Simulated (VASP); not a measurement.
# CaO in VASP: how settings move the r2SCAN single point

The r2SCAN single point of CaO (rocksalt), under +3.0 % equal strain in all directions is repeated with altered inputs. Which of them can be trusted?

Code: VASP 6.6.1. PAW datasets, plane waves. Spin-unpolarised throughout; all numbers are computed.

## (1) The cell

The cell comes from an earlier relaxation with r2SCAN in another program.

It is cubic, Fm-3m (No. 225); conventional cell a = 4.939 Å, 15.06 Å³ an atom. Near Ca stand 6 O at 2.47 Å; near O stand 6 Ca at 2.47 Å.

Coordinates:

```cif
data_structure
_symmetry_space_group_name_H-M 'P 1'
_symmetry_Int_Tables_number 1
_cell_length_a 3.4924
_cell_length_b 3.4924
_cell_length_c 3.4924
_cell_angle_alpha 60.000
_cell_angle_beta 60.000
_cell_angle_gamma 60.000
_cell_volume 30.12
loop_
_atom_site_label
_atom_site_type_symbol
_atom_site_fract_x
_atom_site_fract_y
_atom_site_fract_z
_atom_site_occupancy
Ca1 Ca 0.00000 0.00000 0.00000 1
O1 O 0.50000 0.50000 0.50000 1
```

## (2) The reference run

Contents of INCAR:

```
ENCUT = 520.000000
SIGMA = 0.010000
EDIFF = 1.00e-07
ALGO = Normal
METAGGA = R2SCAN
PREC = Accurate
IBRION = -1
ISIF = 2
ISMEAR = 0
NBANDS = 15
NELM = 120
NSW = 0
LASPH = .TRUE.
LCHARG = .FALSE.
LWAVE = .FALSE.
LREAL = .FALSE.
```

Contents of KPOINTS:

```
KPOINTS created by Atomic Simulation Environment
0
Gamma
10 10 10
0 0 0
```

Contents of POSCAR:

```
Ca O
 1.0000000000000000
     0.0000000000000000    2.4694766170000002    2.4694766170000002
     2.4694766170000002    0.0000000000000000    2.4694766170000002
     2.4694766170000002    2.4694766170000002    0.0000000000000000
 Ca  O
   1   1
Cartesian
  0.0000000000000000  0.0000000000000000  0.0000000000000000
  2.4694766169999998  2.4694766169999998  2.4694766169999998
```

A file KPOINTS_OPT adds named points for the levels; it doesn't enter the self-consistent loop.

Potentials: the recommended PBE PAW datasets, 16 valence electrons.

On the command line:

```bash
mpirun -np 1 vasp_std
```

The closing lines of the self-consistent loop in OSZICAR:

```text
DAV:  14    -0.193960402980E+02    0.58019E-06   -0.54546E-07  1746   0.595E-03    0.452E-03
DAV:  15    -0.193960395627E+02    0.73536E-06   -0.85548E-07  1487   0.676E-03    0.381E-04
DAV:  16    -0.193960395477E+02    0.15002E-07   -0.18226E-08   782   0.144E-03
   1 F= -.19396040E+02 E0= -.19396040E+02  d E =-.649982E-55
```

Wall time 78 s (1 MPI rank of Intel Xeon Platinum 8488C, shared host); peak memory 0.19 GiB.

It gives: energy (σ→0) -19.3960 eV, pressure -7.84 GPa, gap on the mesh 4.19 eV.

## (3) Try 1

Edit INCAR of step 2 so:

```diff
@@ -10,3 +10,2 @@
 NBANDS = 15
-NELM = 120
 NSW = 0
@@ -15,2 +14,3 @@
 LWAVE = .FALSE.
-LREAL = .FALSE.
+LREAL = Auto
+NELM = 89
```

KPOINTS is that of step 2.

POSCAR is that of step 2.

On the command line:

```bash
mpirun -np 1 vasp_std
```

Printed to the terminal (iteration lines stand in OSZICAR):

```text
POSCAR found type information on POSCAR CaO
 POSCAR found :  2 types and       2 ions
 -----------------------------------------------------------------------------
|                                                                             |
|                                                                             |
|     You have a (more or less) 'small supercell' and for smaller cells       |
|     it is recommended to use the reciprocal-space projection scheme!        |
|     The real-space optimization is not efficient for small cells and it     |
|     is also less accurate ...                                               |
|     Therefore, set LREAL=.FALSE. in the INCAR file.                         |
|                                                                             |
 -----------------------------------------------------------------------------

 -----------------------------------------------------------------------------
|                                                                             |
|                                                                             |
|     You enforced a specific xc type in the INCAR file but a different       |
|     I HOPE YOU KNOW WHAT YOU ARE DOING!                                     |
|                                                                             |
 -----------------------------------------------------------------------------

 LDA part: xc-table for (None), standard interpolation
 POSCAR, INCAR and KPOINTS ok, starting setup
 FFT: planning ... GRIDC
 FFT: planning ... GRID_SOFT
 FFT: planning ... GRID
 WAVECAR not read
 entering main loop
```

OSZICAR:

```text
N       E                     dE             d eps       ncg     rms          rms(c)
DAV:   1     0.116317033165E+03    0.11632E+03   -0.84505E+03  1410   0.111E+03
DAV:   2    -0.196491390052E+02   -0.13597E+03   -0.12709E+03  1767   0.296E+02
DAV:   3    -0.250563558590E+02   -0.54072E+01   -0.53647E+01  1792   0.606E+01
DAV:   4    -0.251882705960E+02   -0.13191E+00   -0.13187E+00  1818   0.866E+00
DAV:   5    -0.251906479078E+02   -0.23773E-02   -0.23772E-02  1685   0.955E-01    0.770E+00
DAV:   6    -0.192388825168E+02    0.59518E+01   -0.36288E+00  1880   0.231E+01    0.267E+00
DAV:   7    -0.193894906328E+02   -0.15061E+00   -0.47847E-01  1487   0.478E+00    0.196E+00
DAV:   8    -0.194286521819E+02   -0.39162E-01   -0.18689E-01  1410   0.444E+00    0.143E+00
DAV:   9    -0.193968023041E+02    0.31850E-01   -0.81007E-02  1459   0.260E+00    0.127E-01
DAV:  10    -0.193963254164E+02    0.47689E-03   -0.36066E-03  1578   0.581E-01    0.663E-02
DAV:  11    -0.193964956651E+02   -0.17025E-03   -0.48314E-04  1494   0.193E-01    0.428E-02
DAV:  12    -0.193964534314E+02    0.42234E-04   -0.12994E-04  1837   0.933E-02    0.110E-02
DAV:  13    -0.193964540832E+02   -0.65171E-06   -0.62982E-06  1655   0.274E-02    0.782E-03
DAV:  14    -0.193964535026E+02    0.58058E-06   -0.54570E-07  1746   0.596E-03    0.452E-03
DAV:  15    -0.193964527671E+02    0.73542E-06   -0.85562E-07  1487   0.676E-03    0.381E-04
DAV:  16    -0.193964527520E+02    0.15110E-07   -0.18229E-08   782   0.144E-03
   1 F= -.19396453E+02 E0= -.19396453E+02  d E =-.583727E-55
```

Parts of OUTCAR:

```text
k-points           NKPTS =     47   k-points in BZ     NKDIM =     47   number of bands    NBANDS=     15

   NELECT =      16.0000    total number of electrons

   dimension x,y,z NGX =    28 NGY =   28 NGZ =   28
   dimension x,y,z NGXF=    56 NGYF=   56 NGZF=   56

  energy-cutoff  :      520.00
  volume of cell :       30.12
      direct lattice vectors                 reciprocal lattice vectors
     0.000000000  2.469476617  2.469476617    -0.202472053  0.202472053  0.202472053
     2.469476617  0.000000000  2.469476617     0.202472053 -0.202472053  0.202472053
     2.469476617  2.469476617  0.000000000     0.202472053  0.202472053 -0.202472053

 k-points in reciprocal lattice and weights: KPOINTS created by Atomic Simulation Env
   0.00000000  0.00000000  0.00000000       0.001
   0.10000000  0.00000000  0.00000000       0.008
   0.20000000  0.00000000  0.00000000       0.008
   0.30000000  0.00000000  0.00000000       0.008
   0.40000000  0.00000000  0.00000000       0.008
   0.50000000  0.00000000  0.00000000       0.004
   0.10000000  0.10000000  0.00000000       0.006
   0.20000000  0.10000000  0.00000000       0.024
[... 39 more k-points ...]

 E-fermi :   1.6879

 k-point     1 :       0.0000    0.0000    0.0000
  band No.  band energies     occupation
      1     -37.8363      2.00000
      2     -17.7764      2.00000
      3     -17.7764      2.00000
      4     -17.7763      2.00000
      5     -14.7412      2.00000
      6       1.5801      2.00000
      7       1.5801      2.00000
      8       1.5801      2.00000
      9       6.3502      0.00000
     10       8.2169      0.00000
     11       8.2169      0.00000
     12       8.2169      0.00000
     13       9.6754      0.00000
     14       9.6754      0.00000
     15      16.8120      0.00000

 k-point     2 :       0.1000    0.0000    0.0000
  band No.  band energies     occupation
      1     -37.8297      2.00000
      2     -17.8789      2.00000
      3     -17.7803      2.00000
      4     -17.7802      2.00000
      5     -14.6301      2.00000
      6       1.2510      2.00000
      7       1.4625      2.00000
      8       1.4625      2.00000
      9       6.7921      0.00000
     10       8.1777      0.00000
     11       8.3750      0.00000
     12       8.3750      0.00000
     13       9.8871      0.00000
     14       9.8871      0.00000
     15      17.1648      0.00000

 k-point     3 :       0.2000    0.0000    0.0000
  band No.  band energies     occupation
      1     -37.8124      2.00000
      2     -18.1201      2.00000
      3     -17.7906      2.00000
      4     -17.7905      2.00000
      5     -14.3676      2.00000
      6       0.5437      2.00000
      7       1.1763      2.00000
      8       1.1764      2.00000
      9       7.8011      0.00000
     10       8.1933      0.00000
     11       8.8114      0.00000
     12       8.8114      0.00000
     13      10.4409      0.00000
     14      10.4409      0.00000
     15      17.6178      0.00000

[... the tables of k-points 4 to 47 left out ...]

  Total       -1.4774097     -1.4774097     -1.4774097     -0.0000000      0.0000000     -0.0000000
  in kB      -78.5899059    -78.5899059    -78.5899059     -0.0000000      0.0000000     -0.0000000
  external PRESSURE =     -78.5899059 kB  Pullay stress =       0.0000000 kB

 POSITION                                       TOTAL-FORCE (eV/Angst)
 -----------------------------------------------------------------------------------
      0.00000      0.00000      0.00000         0.000000      0.000000     -0.000000
      2.46948      2.46948      2.46948         0.000000      0.000000      0.000000
 -----------------------------------------------------------------------------------
    total drift:                                0.000000      0.000000      0.000000

  FREE ENERGIE OF THE ION-ELECTRON SYSTEM (eV)
  ---------------------------------------------------
  free  energy   TOTEN  =       -19.3964527520 eV

  energy  without entropy=      -19.3964527520  energy(sigma->0) =      -19.39645275
```

Wall time 94 s (1 MPI rank of Intel Xeon Platinum 8488C, shared host); peak memory 0.17 GiB.

Changed: LREAL = Auto, NELM = 89. VASP runs to the end. Against the reference the energy moves by -0.2 meV/atom.

## (4) Try 2

Contents of INCAR:

```
SIGMA = 0.010000
EDIFF = 1.00e-07
ALGO = Normal
PREC = Accurate
IBRION = -1
ISIF = 2
ISMEAR = 0
NBANDS = 15
NELM = 120
NSW = 0
LASPH = .TRUE.
LCHARG = .FALSE.
LWAVE = .FALSE.
LREAL = .FALSE.
METAGGA = SCAN
ENCUT = 450
```

KPOINTS is that of step 2.

POSCAR is that of step 2.

On the command line:

```bash
mpirun -np 1 vasp_std
```

Printed to the terminal (iteration lines stand in OSZICAR):

```text
POSCAR found type information on POSCAR CaO
 POSCAR found :  2 types and       2 ions
 -----------------------------------------------------------------------------
|                                                                             |
|                                                                             |
|     You enforced a specific xc type in the INCAR file but a different       |
|     I HOPE YOU KNOW WHAT YOU ARE DOING!                                     |
|                                                                             |
 -----------------------------------------------------------------------------

 LDA part: xc-table for (None), standard interpolation
 POSCAR, INCAR and KPOINTS ok, starting setup
 FFT: planning ... GRIDC
 FFT: planning ... GRID_SOFT
 FFT: planning ... GRID
 WAVECAR not read
 entering main loop
```

OSZICAR:

```text
N       E                     dE             d eps       ncg     rms          rms(c)
DAV:   1     0.107478602576E+03    0.10748E+03   -0.76783E+03  1410   0.979E+02
DAV:   2    -0.228310301704E+02   -0.13031E+03   -0.12091E+03  1760   0.280E+02
DAV:   3    -0.278856679530E+02   -0.50546E+01   -0.50209E+01  1767   0.579E+01
DAV:   4    -0.280061935715E+02   -0.12053E+00   -0.12048E+00  1875   0.840E+00
DAV:   5    -0.280077187386E+02   -0.15252E-02   -0.15252E-02  1642   0.872E-01    0.775E+00
DAV:   6    -0.221043655671E+02    0.59034E+01   -0.34518E+00  1903   0.226E+01    0.263E+00
DAV:   7    -0.222871644950E+02   -0.18280E+00   -0.50126E-01  1480   0.479E+00    0.197E+00
DAV:   8    -0.223221297042E+02   -0.34965E-01   -0.18720E-01  1431   0.437E+00    0.151E+00
DAV:   9    -0.222879014043E+02    0.34228E-01   -0.90983E-02  1466   0.286E+00    0.129E-01
DAV:  10    -0.222869417193E+02    0.95968E-03   -0.45168E-03  1508   0.648E-01    0.907E-02
DAV:  11    -0.222870989382E+02   -0.15722E-03   -0.10251E-03  1599   0.258E-01    0.610E-02
DAV:  12    -0.222869949217E+02    0.10402E-03   -0.33238E-04  1522   0.150E-01    0.256E-02
DAV:  13    -0.222869954816E+02   -0.55988E-06   -0.16052E-05  1557   0.485E-02    0.137E-02
DAV:  14    -0.222869954435E+02    0.38061E-07   -0.22153E-06  1746   0.125E-02    0.729E-03
DAV:  15    -0.222870002768E+02   -0.48333E-05   -0.10589E-06  1585   0.761E-03    0.225E-03
DAV:  16    -0.222870031803E+02   -0.29035E-05   -0.19047E-07  1319   0.335E-03    0.356E-04
DAV:  17    -0.222870032928E+02   -0.11251E-06   -0.85153E-09   740   0.807E-04    0.191E-04
DAV:  18    -0.222870031555E+02    0.13733E-06   -0.20128E-09   733   0.361E-04    0.683E-05
DAV:  19    -0.222870031800E+02   -0.24482E-07   -0.82918E-10   733   0.222E-04
   1 F= -.22287003E+02 E0= -.22287003E+02  d E =-.391747E-21
```

From OUTCAR:

```text
k-points           NKPTS =     47   k-points in BZ     NKDIM =     47   number of bands    NBANDS=     15

   NELECT =      16.0000    total number of electrons

   dimension x,y,z NGX =    24 NGY =   24 NGZ =   24
   dimension x,y,z NGXF=    48 NGYF=   48 NGZF=   48

  energy-cutoff  :      450.00
  volume of cell :       30.12
      direct lattice vectors                 reciprocal lattice vectors
     0.000000000  2.469476617  2.469476617    -0.202472053  0.202472053  0.202472053
     2.469476617  0.000000000  2.469476617     0.202472053 -0.202472053  0.202472053
     2.469476617  2.469476617  0.000000000     0.202472053  0.202472053 -0.202472053

 k-points in reciprocal lattice and weights: KPOINTS created by Atomic Simulation Env
   0.00000000  0.00000000  0.00000000       0.001
   0.10000000  0.00000000  0.00000000       0.008
   0.20000000  0.00000000  0.00000000       0.008
   0.30000000  0.00000000  0.00000000       0.008
   0.40000000  0.00000000  0.00000000       0.008
   0.50000000  0.00000000  0.00000000       0.004
   0.10000000  0.10000000  0.00000000       0.006
   0.20000000  0.10000000  0.00000000       0.024
[... 39 more k-points ...]

 E-fermi :   1.6332

 k-point     1 :       0.0000    0.0000    0.0000
  band No.  band energies     occupation
      1     -37.9535      2.00000
      2     -17.8585      2.00000
      3     -17.8585      2.00000
      4     -17.8584      2.00000
      5     -14.8307      2.00000
      6       1.5712      2.00000
      7       1.5713      2.00000
      8       1.5713      2.00000
      9       6.3116      0.00000
     10       8.1851      0.00000
     11       8.1851      0.00000
     12       8.1851      0.00000
     13       9.6591      0.00000
     14       9.6591      0.00000
     15      16.7173      0.00000

 k-point     2 :       0.1000    0.0000    0.0000
  band No.  band energies     occupation
      1     -37.9469      2.00000
      2     -17.9602      2.00000
      3     -17.8624      2.00000
      4     -17.8624      2.00000
      5     -14.7214      2.00000
      6       1.2421      2.00000
      7       1.4544      2.00000
      8       1.4545      2.00000
      9       6.7532      0.00000
     10       8.1441      0.00000
     11       8.3432      0.00000
     12       8.3432      0.00000
     13       9.8702      0.00000
     14       9.8702      0.00000
     15      17.0759      0.00000

 k-point     3 :       0.2000    0.0000    0.0000
  band No.  band energies     occupation
      1     -37.9298      2.00000
      2     -18.1993      2.00000
      3     -17.8728      2.00000
      4     -17.8727      2.00000
      5     -14.4621      2.00000
      6       0.5357      2.00000
      7       1.1699      2.00000
      8       1.1700      2.00000
      9       7.7605      0.00000
     10       8.1559      0.00000
     11       8.7795      0.00000
     12       8.7795      0.00000
     13      10.4229      0.00000
     14      10.4229      0.00000
     15      17.5506      0.00000

[... the tables of k-points 4 to 47 left out ...]

  Total       -1.6680506     -1.6680506     -1.6680506     -0.0000000      0.0000000      0.0000000
  in kB      -88.7309348    -88.7309348    -88.7309348     -0.0000000      0.0000000      0.0000000
  external PRESSURE =     -88.7309348 kB  Pullay stress =       0.0000000 kB

 POSITION                                       TOTAL-FORCE (eV/Angst)
 -----------------------------------------------------------------------------------
      0.00000      0.00000      0.00000         0.000000      0.000000      0.000000
      2.46948      2.46948      2.46948        -0.000000      0.000000     -0.000000
 -----------------------------------------------------------------------------------
    total drift:                                0.000000     -0.000000      0.000000

  FREE ENERGIE OF THE ION-ELECTRON SYSTEM (eV)
  ---------------------------------------------------
  free  energy   TOTEN  =       -22.2870031800 eV

  energy  without entropy=      -22.2870031800  energy(sigma->0) =      -22.28700318
```

Wall time 41 s (1 MPI rank of Intel Xeon Platinum 8488C, shared host); peak memory 0.15 GiB.

Changed: METAGGA = SCAN, ENCUT = 450. VASP runs to the end. Its total energy is on another scale than the reference's; the pressure goes from -7.8 to -8.9 GPa, the gap on the mesh goes from 4.19 to 4.16 eV. The functional is now SCAN, on datasets made with PBE.

## (5) Side by side

| run | changed | ending | energy change (meV/atom) | pressure (GPa) | gap on the mesh (eV; negative: overlap) | electronic steps | time | usable |
| --- | --- | --- | --- | --- | --- | --- | --- | --- |
| ref. | – | converged | 0 | -7.8 | 4.19 | 16 | 78 s | yes |
| 1 | LREAL = Auto, NELM = 89 | converged | -0.2 | -7.9 | 4.19 | 16 | 94 s | yes |
| 2 | METAGGA = SCAN, ENCUT = 450 | converged | – | -8.9 | 4.16 | 19 | 41 s | yes |

**Reading.** Of 2 altered inputs, 2 gave usable results. «LREAL = Auto, NELM = 89» moves the energy by -0.2 meV/atom.
